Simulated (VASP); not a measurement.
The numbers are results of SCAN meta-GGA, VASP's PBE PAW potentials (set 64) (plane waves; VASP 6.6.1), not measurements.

VASP input:

File KPOINTS:
```
Automatic mesh
0
Gamma
8 8 8
0 0 0
```

**POSCAR**
```
Li2Se
4.2579110
  0.0000000000   0.7071068464   0.7071068464
  0.7071068464   0.0000000000   0.7071068464
  0.7071068464   0.7071068464   0.0000000000
Li Se
2 1
Cartesian
  0.3535534232   0.3535534232   0.3535534232
  1.0606602696   1.0606602696   1.0606602696
  1.4142136929   1.4142136929   1.4142136929
```

### INCAR
```
ALGO  =  Normal
EDIFF  =  1E-7
ENCUT  =  520
ISIF  =  2
ISMEAR  =  0
LASPH  =  .TRUE.
LCHARG  =  .FALSE.
LMAXMIX  =  4
LMIXTAU  =  .TRUE.
LREAL  =  .FALSE.
LWAVE  =  .FALSE.
METAGGA  =  SCAN
NELM  =  100
PREC  =  Accurate
SIGMA  =  0.05
SYSTEM  =  Li2Se
```

POTCAR, in this order: Li_sv Se (PBE.64 set). Program: vasp_std.

Output

OSZICAR:
```
       N       E                     dE             d eps       ncg     rms          rms(c)
DAV:   1     0.209837653548E+02    0.20984E+02   -0.57864E+03   580   0.120E+03
DAV:   2    -0.242586514953E+02   -0.45242E+02   -0.43569E+02   744   0.198E+02
DAV:   3    -0.307335634820E+02   -0.64749E+01   -0.64578E+01  1062   0.567E+01
DAV:   4    -0.309263128272E+02   -0.19275E+00   -0.19263E+00   822   0.125E+01
DAV:   5    -0.309303050752E+02   -0.39922E-02   -0.39906E-02   894   0.143E+00    0.269E+00
DAV:   6    -0.292141841747E+02    0.17161E+01   -0.69639E-01   854   0.612E+00    0.215E+00
DAV:   7    -0.289188003449E+02    0.29538E+00   -0.27141E-01   622   0.529E+00    0.513E-01
DAV:   8    -0.298412575372E+02   -0.92246E+00   -0.46685E-01   640   0.504E+00    0.575E-01
DAV:   9    -0.295889706840E+02    0.25229E+00   -0.22847E-02   644   0.178E+00    0.468E-01
DAV:  10    -0.289908540393E+02    0.59812E+00   -0.16125E-01   586   0.360E+00    0.274E-01
DAV:  11    -0.288883121129E+02    0.10254E+00   -0.45148E-02   594   0.337E+00    0.293E-01
DAV:  12    -0.289119784483E+02   -0.23666E-01   -0.18821E-02   602   0.208E+00    0.324E-01
DAV:  13    -0.291079246957E+02   -0.19595E+00   -0.50500E-02   584   0.332E+00    0.223E-01
DAV:  14    -0.291545491678E+02   -0.46624E-01   -0.11370E-02   586   0.154E+00    0.914E-02
DAV:  15    -0.291710590619E+02   -0.16510E-01   -0.63631E-03   584   0.130E+00    0.562E-02
DAV:  16    -0.291709035977E+02    0.15546E-03   -0.24030E-04   646   0.262E-01    0.521E-02
DAV:  17    -0.291783276944E+02   -0.74241E-02   -0.28341E-03   584   0.823E-01    0.239E-02
DAV:  18    -0.291793357036E+02   -0.10080E-02   -0.53830E-04   594   0.364E-01    0.365E-02
DAV:  19    -0.291791758998E+02    0.15980E-03   -0.36706E-05   754   0.852E-02    0.294E-02
DAV:  20    -0.291791996978E+02   -0.23798E-04   -0.15624E-04   602   0.144E-01    0.795E-03
DAV:  21    -0.291791709851E+02    0.28713E-04   -0.51708E-05   596   0.105E-01    0.159E-02
DAV:  22    -0.291791775123E+02   -0.65272E-05   -0.37466E-06   822   0.246E-02    0.158E-02
DAV:  23    -0.291792167178E+02   -0.39205E-04   -0.73952E-06   592   0.312E-02    0.821E-03
DAV:  24    -0.291792462850E+02   -0.29567E-04   -0.10807E-05   584   0.382E-02    0.402E-03
DAV:  25    -0.291792432644E+02    0.30206E-05   -0.14204E-06   592   0.173E-02    0.394E-03
DAV:  26    -0.291792414822E+02    0.17823E-05   -0.28887E-07   600   0.884E-03    0.312E-03
DAV:  27    -0.291792347832E+02    0.66990E-05   -0.60631E-07   588   0.107E-02    0.212E-03
DAV:  28    -0.291792329342E+02    0.18490E-05   -0.10729E-07   616   0.521E-03    0.145E-03
DAV:  29    -0.291792333916E+02   -0.45740E-06   -0.57029E-08   594   0.395E-03    0.968E-04
DAV:  30    -0.291792348814E+02   -0.14898E-05   -0.51701E-08   576   0.389E-03    0.458E-04
DAV:  31    -0.291792346451E+02    0.23629E-06   -0.21124E-08   326   0.249E-03    0.211E-04
DAV:  32    -0.291792346850E+02   -0.39878E-07   -0.70989E-09   296   0.139E-03
   1 F= -.29179235E+02 E0= -.29179235E+02  d E =-.191500E-13
```

File OUTCAR:
```
------------------------ aborting loop because EDIFF is reached ----------------------------------------
  FORCE on cell =-STRESS in cart. coord.  units (eV):
  Direction    XX          YY          ZZ          XY          YZ          ZX
  --------------------------------------------------------------------------------------
  Total       -0.2990506     -0.2990506     -0.2990506      0.0000000     -0.0000000      0.0000000
  in kB       -8.7776929     -8.7776929     -8.7776929      0.0000000     -0.0000000      0.0000000
  external PRESSURE =      -8.7776929 kB  Pullay stress =       0.0000000 kB
  volume of cell :       54.59
      direct lattice vectors                 reciprocal lattice vectors
     0.000000000  3.010798020  3.010798020    -0.166068928  0.166068928  0.166068928
     3.010798020  0.000000000  3.010798020     0.166068928 -0.166068928  0.166068928
     3.010798020  3.010798020  0.000000000     0.166068928  0.166068928 -0.166068928
 POSITION                                       TOTAL-FORCE (eV/Angst)
 -----------------------------------------------------------------------------------
      1.50540      1.50540      1.50540         0.000000      0.000000      0.000000
      4.51620      4.51620      4.51620        -0.000000     -0.000000     -0.000000
      0.00000      0.00000      0.00000        -0.000000     -0.000000     -0.000000
 -----------------------------------------------------------------------------------
    total drift:                                0.000000     -0.000000      0.000000
  FREE ENERGIE OF THE ION-ELECTRON SYSTEM (eV)
  ---------------------------------------------------
  free  energy   TOTEN  =       -29.1792346850 eV

  energy  without entropy=      -29.1792346850  energy(sigma->0) =      -29.17923469
```
(Selected blocks of OUTCAR.)

### OUTCAR
```
 val. band max:        0.6527511351   @ k =   0.0000   0.0000   0.0000

 cond. band min:       4.1158547178   @ k =   0.5000   0.5000   0.0000


 Fermi energy:         0.8918827999

 k-point     1 :       0.0000    0.0000    0.0000
  band No.  band energies     occupation
      1     -45.5634      2.00000
      2     -45.5413      2.00000
      3     -11.1347      2.00000
      4       0.6527      2.00000
      5       0.6527      2.00000
      6       0.6528      2.00000
      7       4.7445      0.00000
      8       6.9709      0.00000
      9       6.9709      0.00000
     10       6.9712      0.00000

 k-point     2 :       0.1250    0.0000    0.0000
  band No.  band energies     occupation
      1     -45.5625      2.00000
      2     -45.5421      2.00000
      3     -11.0858      2.00000
      4       0.0401      2.00000
      5       0.5643      2.00000
      6       0.5643      2.00000
      7       5.2132      0.00000
      8       7.2040      0.00000
      9       7.2043      0.00000
     10       7.3373      0.00000

 k-point     3 :       0.2500    0.0000    0.0000
  band No.  band energies     occupation
      1     -45.5600      2.00000
      2     -45.5444      2.00000
      3     -10.9616      2.00000
      4      -1.0478      2.00000
      5       0.3719      2.00000
      6       0.3720      2.00000
      7       5.8965      0.00000
      8       7.5056      0.00000
      9       7.5058      0.00000
     10       8.2192      0.00000

 k-point     4 :       0.3750    0.0000    0.0000
  band No.  band energies     occupation
      1     -45.5563      2.00000
      2     -45.5479      2.00000
      3     -10.8277      2.00000
      4      -1.8908      2.00000
      5       0.2030      2.00000
      6       0.2030      2.00000
      7       6.3832      0.00000
      8       7.3755      0.00000
      9       7.3757      0.00000
     10       8.9341      0.00000

 k-point     5 :       0.5000    0.0000    0.0000
...
```

The compound is Li2Se in the antifluorite structure. This cell is one point of a volume scan, at 1.03 of the reference volume.
